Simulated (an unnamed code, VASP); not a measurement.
**Cross-check of Hf2BAsCO2 (honeycomb BAs under Hf2CO2 MXene, AB) between VASP and the unnamed code**

Wanted: the spread between two codes on one cell, functional and k mesh. The cell is taken from a series of runs on this material, whose earlier steps may have relaxed, scaled, displaced or heated it; both programs get it as it stands.

Main program and level: unnamed code; plane waves, with VASP 6.6.1 beside it; PBE with D3(BJ).

**1. The structure**

The cell holds 7 atoms: 1 As, 1 B, 2 O, 2 Hf and 1 C. Its edges and angles: a = 3.297 Å, b = 3.297 Å, c = 25.975 Å, α = 90.0°, β = 90.0°, γ = 120.0°. Vacuum lies along c.

**2. VASP: single point, PBE with D3(BJ)**

A single point takes one fixed geometry, so differences don't come from the geometry; what else differs is listed under the comparison.

Lines of VASP's logs that name or quote its potential files are left out.

File INCAR:

```
SYSTEM = Hf2BAsCO2
PREC = Accurate
ENCUT = 520
EDIFF = 1E-06
NELM = 120
ISMEAR = -1
SIGMA = 0.02585
LREAL = .FALSE.
ALGO = Normal
GGA = PE
IVDW = 12
NBANDS = 29
LASPH = .TRUE.
LORBIT = 11
LWAVE = .FALSE.
LCHARG = .FALSE.
ISIF = 2
LDIPOL = .TRUE.
IDIPOL = 3
DIPOL = 0.5 0.5 0.506
LVHAR = .TRUE.
GGA_COMPAT = .FALSE.
EFERMI = MIDGAP
NELMDL = -8
KPAR = 2
```

File POSCAR:

```
Hf2BAsCO2
1.0
    3.2974642464      0.0000000000      0.0000000000
   -1.6487321232      2.8556878055      0.0000000000
    0.0000000000      0.0000000000     25.9746122993
As B O Hf C
1 1 2 2 1
Direct
    0.6666666667      0.3333333333      0.3464921785
    0.3333333334      0.6666666666      0.3467034646
    0.6666666667      0.3333333333      0.4772535729
    0.0000000000      1.0000000000      0.6535078215
    0.0000000000      1.0000000000      0.5125648745
    0.6666666667      0.3333333333      0.6180733195
    0.3333333334      0.6666666666      0.5653002144
```

File KPOINTS:

```
Automatic mesh
0
Gamma
18 18 1
0 0 0
```

PAW data sets: As, B, O, Hf_pv and C (PBE family, release 64).

Run with:

```bash
$ mpirun -np 2 vasp_std
```

Numbers of over 12 decimals in the logs are rounded to 6 here.

The program printed:

```text
[banner, memory and clock lines left out]
running    2 mpi-ranks, on    1 nodes
 distrk:  each k-point on    1 cores,    2 groups
 distr:  one band on    1 cores,    1 groups

 POSCAR found type information on POSCAR AsB O HfC
 POSCAR found :  5 types and       7 ions
 LDA part: xc-table for (Slater+PW92), standard interpolation
 POSCAR, INCAR and KPOINTS ok, starting setup
 FFT: planning ... GRIDC
 FFT: planning ... GRID_SOFT
 FFT: planning ... GRID
 WAVECAR not read
 entering main loop
       N       E                     dE             d eps       ncg     rms          rms(c)
DAV:   1     0.286832685796E+03    0.28683E+03   -0.21661E+04  2474   0.126E+03
DAV:   2    -0.385206898002E+02   -0.32535E+03   -0.31762E+03  2779   0.296E+02
DAV:   3    -0.703345979430E+02   -0.31814E+02   -0.31549E+02  2544   0.878E+01
DAV:   4    -0.713215211089E+02   -0.98692E+00   -0.98504E+00  2920   0.163E+01
DAV:   5    -0.713408007159E+02   -0.19280E-01   -0.19271E-01  2855   0.218E+00
DAV:   6    -0.713415495479E+02   -0.74883E-03   -0.74876E-03  2946   0.410E-01
DAV:   7    -0.713415741729E+02   -0.24625E-04   -0.24624E-04  2879   0.695E-02
DAV:   8    -0.713415753831E+02   -0.12101E-05   -0.12105E-05  3005   0.150E-02    0.764E+01
DAV:   9    -0.615720649137E+02    0.97695E+01   -0.53783E+01  2371   0.322E+01    0.609E+01
DAV:  10    -0.616287715965E+02   -0.56707E-01   -0.88058E+00  2524   0.179E+01    0.152E+01
DAV:  11    -0.611786689785E+02    0.45010E+00   -0.28727E+00  2547   0.921E+00    0.201E+00
DAV:  12    -0.611773178333E+02    0.13511E-02   -0.20843E-01  2549   0.252E+00    0.246E+00
DAV:  13    -0.611772430374E+02    0.74796E-04   -0.83359E-02  2646   0.158E+00    0.227E+00
DAV:  14    -0.611733572189E+02    0.38858E-02   -0.23326E-02  2549   0.839E-01    0.361E-01
[...]
DAV:  22    -0.611745650398E+02   -0.36704E-04   -0.29416E-06  2203   0.762E-03    0.727E-03
DAV:  23    -0.611746034837E+02   -0.38444E-04   -0.30399E-06  2082   0.696E-03    0.311E-03
DAV:  24    -0.611746151187E+02   -0.11635E-04   -0.56929E-07  1834   0.299E-03    0.424E-03
DAV:  25    -0.611746370631E+02   -0.21944E-04   -0.18882E-06  2012   0.361E-03    0.258E-03
DAV:  26    -0.611746402186E+02   -0.31555E-05   -0.11981E-07  1697   0.147E-03    0.167E-03
DAV:  27    -0.611746474763E+02   -0.72577E-05   -0.31947E-07  1837   0.173E-03    0.196E-03
DAV:  28    -0.611746491931E+02   -0.17168E-05   -0.56281E-08  1568   0.855E-04    0.157E-03
DAV:  29    -0.611746498726E+02   -0.67952E-06   -0.24689E-08  1408   0.746E-04
   1 F= -.62574667E+02 E0= -.62574662E+02  d E =-.897076E-05
```

Hardware: 2 MPI ranks of Intel Xeon 6975P-C (Granite Rapids), shared host.

From OUTCAR (step 2):

```text
ion  position               nearest neighbor table
   1  0.667  0.333  0.346-   2 1.90   2 1.90   2 1.90
   2  0.333  0.667  0.347-   1 1.90   1 1.90   1 1.90
   3  0.667  0.333  0.477-   5 2.11   5 2.11   5 2.11
   4  0.000  0.000  0.654-   6 2.11   6 2.11   6 2.11
   5  0.000  0.000  0.513-   3 2.11   3 2.11   3 2.11   7 2.35   7 2.35   7 2.35   6 3.34   6 3.34
                             6 3.34
   6  0.667  0.333  0.618-   4 2.11   4 2.11   4 2.11   7 2.35   7 2.35   7 2.35   5 3.34   5 3.34
                             5 3.34
   7  0.333  0.667  0.565-   5 2.35   5 2.35   5 2.35   6 2.35   6 2.35   6 2.35

  LATTYP: Found a hexagonal cell.
 ALAT       =     3.2974642464
 C/A-ratio  =     7.8771475165

 Subroutine GETGRP returns: Found  6 space group operations
 (whereof  6 operations were pure point group operations)

The static configuration has the point symmetry C_3v.

 Found     37 irreducible k-points:

   k-points           NKPTS =     37   k-points in BZ     NKDIM =     37   number of bands    NBANDS=     29

   dimension x,y,z NGX =    28 NGY =   28 NGZ =  196
   dimension x,y,z NGXF=    56 NGYF=   56 NGZF=  392

   ENCUT  =  520.0 eV  38.22 Ry    6.18 a.u.   6.13  6.13 48.30*2*pi/ulx,y,z

   NELECT =      44.0000    total number of electrons

 k-points in reciprocal lattice and weights: Automatic mesh
   0.00000000  0.00000000  0.00000000       0.003
   0.05555556 -0.00000000  0.00000000       0.019
   0.11111111 -0.00000000  0.00000000       0.019
   0.16666667 -0.00000000  0.00000000       0.019
   0.22222222  0.00000000  0.00000000       0.019
   0.27777778 -0.00000000  0.00000000       0.019
   0.33333333 -0.00000000  0.00000000       0.019
   0.38888889 -0.00000000  0.00000000       0.019
   0.44444444  0.00000000  0.00000000       0.019
[...]
0.33333333  0.27777778  0.00000000       0.037
   0.33333333  0.33333333  0.00000000       0.006

 dipolmoment           0.000000      0.000000     -0.005242 electrons x Angstroem

 average (electrostatic) potential at core
       1 -55.4841       2 -33.8110       3 -77.0767       4 -77.0434       5 -43.8755
       6 -43.8715       7 -54.5782

 E-fermi :  -0.7104

 k-point     1 :       0.0000    0.0000    0.0000
  band No.  band energies     occupation
    ...
     18      -2.9185      2.00000
     19      -2.3893      2.00000
     20      -2.3893      2.00000
     21      -1.6183      2.00000
     22      -1.6183      2.00000
     23       0.6214      0.00000
     24       0.6214      0.00000
     25       1.0082      0.00000
     26       2.3249      0.00000
     27       2.3249      0.00000
    ...

 k-point     2 :       0.0556   -0.0000    0.0000
  band No.  band energies     occupation
    ...
     18      -2.8458      2.00000
     19      -2.6877      2.00000
     20      -2.4968      2.00000
     21      -1.9024      2.00000
     22      -1.7396      2.00000
     23       0.6438      0.00000
     24       0.7747      0.00000
     25       1.0397      0.00000
     26       2.3347      0.00000
     27       2.3442      0.00000
    ...

 k-point     3 :       0.1111   -0.0000    0.0000
  band No.  band energies     occupation
    ...
     18      -3.4489      2.00000
     19      -2.7791      2.00000
     20      -2.7196      2.00000
     21      -2.5029      2.00000
     22      -2.0139      2.00000
     23       0.4741      0.00000
     24       1.1300      0.00000
     25       1.2695      0.00000
     26       2.3694      0.00000
     27       2.4273      0.00000
    ...

 Edisp (eV)   -1.40002

  Total      -0.64557    -0.64557    -0.62653     0.00000     0.00000    -0.00000
  in kB      -4.22875    -4.22875    -4.10404     0.00000     0.00000    -0.00000
  external pressure =       -4.19 kB  Pullay stress =        0.00 kB

  energy-cutoff  :      520.00
  volume of cell :      244.59
      direct lattice vectors                 reciprocal lattice vectors
     3.297464246  0.000000000  0.000000000     0.303263334  0.175089167  0.000000000
    -1.648732123  2.855687806  0.000000000     0.000000000  0.350178335  0.000000000
     0.000000000  0.000000000 25.974612299     0.000000000  0.000000000  0.038499131

 POSITION                                       TOTAL-FORCE (eV/Angst)
 -----------------------------------------------------------------------------------
      1.64873      0.95190      9.00000        -0.000000      0.000000     -0.000484
      0.00000      1.90379      9.00549         0.000000     -0.000000      0.000623
      1.64873      0.95190     12.39648         0.000000      0.000000      0.170335
      0.00000      0.00000     16.97461        -0.000000      0.000000     -0.167026
      0.00000      0.00000     13.31367        -0.000000     -0.000000     -0.080410
      1.64873      0.95190     16.05421        -0.000000      0.000000      0.076015
      0.00000      1.90379     14.68345        -0.000000      0.000000      0.000947
 -----------------------------------------------------------------------------------
    total drift:                               -0.000000      0.000000      0.001313

  FREE ENERGIE OF THE ION-ELECTRON SYSTEM (eV)
  ---------------------------------------------------
  free  energy   TOTEN  =       -62.5746669710 eV

  energy  without entropy=      -62.5746580003  energy(sigma->0) =      -62.57466249

 vacuum level on the upper side and lower side of the slab         3.768         3.869

 total charge
# of ion       s       p       d       tot
------------------------------------------
    1        1.172   1.766   0.084   3.021
    2        0.696   1.242   0.000   1.938
    3        1.568   3.481   0.000   5.049
    4        1.566   3.481   0.000   5.047
    5        0.311   6.616   1.526   8.453
    6        0.311   6.615   1.523   8.449
    7        0.858   1.549   0.000   2.407
--------------------------------------------------
tot          6.482  24.749   3.133  34.364

[... 3 further parts left out ...]
```

Harder data sets than Hf_pv exist (the GW ones), and pressures, volumes and forces can shift noticeably with them.

(Part 1 of 2 ends here.)

[Lines on the potential files, build, host, timing and source positions are cut from VASP's logs without a mark.]

[Logs are printed without paths, hosts, clocks, repeated set-up lines and the standing remarks that a program may print on its own settings, such as how far it seeks lower states.]

[Hosts, paths, dates, database ids (printed as entryN), source tags and the programs' standing remarks are cut or masked in the printed files.]

[VASP runs that did not converge can be left out without a line of their own.]
